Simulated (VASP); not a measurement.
OSZICAR of a VASP run on IrO$_{2}$ (rutile):

### OSZICAR
```
       N       E                     dE             d eps       ncg     rms          rms(c)
DAV:   1     0.488581408382E+03    0.48858E+03   -0.21650E+04  4524   0.167E+03
DAV:   2     0.217211813111E+02   -0.46686E+03   -0.45787E+03  4579   0.477E+02
DAV:   3    -0.384798801779E+02   -0.60201E+02   -0.58948E+02  6847   0.163E+02
DAV:   4    -0.409186629921E+02   -0.24388E+01   -0.24174E+01  5428   0.317E+01
DAV:   5    -0.409949069604E+02   -0.76244E-01   -0.76021E-01  6196   0.586E+00    0.482E+01
DAV:   6    -0.337928797051E+02    0.72020E+01   -0.53848E+01  6764   0.642E+01    0.225E+01
DAV:   7    -0.330141999274E+02    0.77868E+00   -0.68818E+00  6823   0.310E+01    0.146E+01
DAV:   8    -0.328926996436E+02    0.12150E+00   -0.67687E-01  7150   0.916E+00    0.106E+00
DAV:   9    -0.328888541508E+02    0.38455E-02   -0.30687E-02  5487   0.136E+00    0.532E-01
DAV:  10    -0.328865636576E+02    0.22905E-02   -0.76673E-03  6360   0.104E+00    0.139E-01
DAV:  11    -0.328864402211E+02    0.12344E-03   -0.12109E-03  5410   0.242E-01    0.467E-02
DAV:  12    -0.328864419856E+02   -0.17645E-05   -0.53222E-05  5973   0.101E-01    0.304E-02
DAV:  13    -0.328864414077E+02    0.57789E-06   -0.12977E-05  5480   0.276E-02    0.471E-03
DAV:  14    -0.328864411687E+02    0.23906E-06   -0.41945E-07  5553   0.495E-03    0.205E-03
DAV:  15    -0.328864411699E+02   -0.11710E-08   -0.78518E-08  3055   0.355E-03
   1 F= -.32886441E+02 E0= -.32886441E+02  d E =0.000000E+00
```

Which electronic solver shows in the log?

It is blocked Davidson (ALGO = Normal, or the opening steps of other solvers). The INCAR had ALGO = Normal.

Can the final energy be trusted as converged?

Self-consistency was reached. It stopped with EDIFF = 1E-7, NELM = 100 (rev-vdW-DF2, plane waves, VASP's PBE PAW potentials (set 64)).

The compound is IrO2 in the rutile structure. It was relaxed first.
